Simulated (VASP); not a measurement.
Given:

```yaml
crystal:
  lattice:
    - [0.00000, 1.70026, 1.70026]
    - [1.70026, 0.00000, 1.70026]
    - [1.70026, 1.70026, 0.00000]
  atoms:
    - { symbol: Fe, position: [0.00000, 0.00000, 0.00000] }
```

These are PBEsol GGA, VASP's PBE PAW potentials (set 64) (plane waves; VASP) values and carry that method's errors. Settings: 530 eV cut-off, 17×17×17 Γ-centred mesh, first-order Methfessel-Paxton smearing of 0.10 eV, potentials Fe.

Finite-difference elastic constants of metals are sensitive to mesh and smearing; shear constants can be off by tens of GPa.

Task: Give the elastic stiffness tensor with the ions relaxed (GPa, in the frame of the cell).

Result: 
```tsv
	xx	yy	zz	yz	xz	xy
xx	467	248	248	0.0	0.0	0.0
yy	248	467	248	0.0	0.0	0.0
zz	248	248	467	0.0	0.0	0.0
yz	0.0	0.0	0.0	244	0.0	0.0
xz	0.0	0.0	0.0	0.0	244	0.0
xy	0.0	0.0	0.0	0.0	0.0	244
```

Task: Estimate the Hill bulk modulus, Hill shear modulus, Young's modulus, Poisson's ratio.

Result: 
```json
{
  "hill_bulk_modulus": "321 GPa",
  "hill_shear_modulus": "177 GPa",
  "Young's modulus": "4490 kbar",
  "Poisson's ratio": "0.267"
}
```

The structure comes from a measured Fe entry (Fm-3m) of the Crystallography Open Database, whose conditions weren't checked. It was relaxed first, which changed the volume by -17 %. The run is not spin-polarised, so no magnetic state was tried.
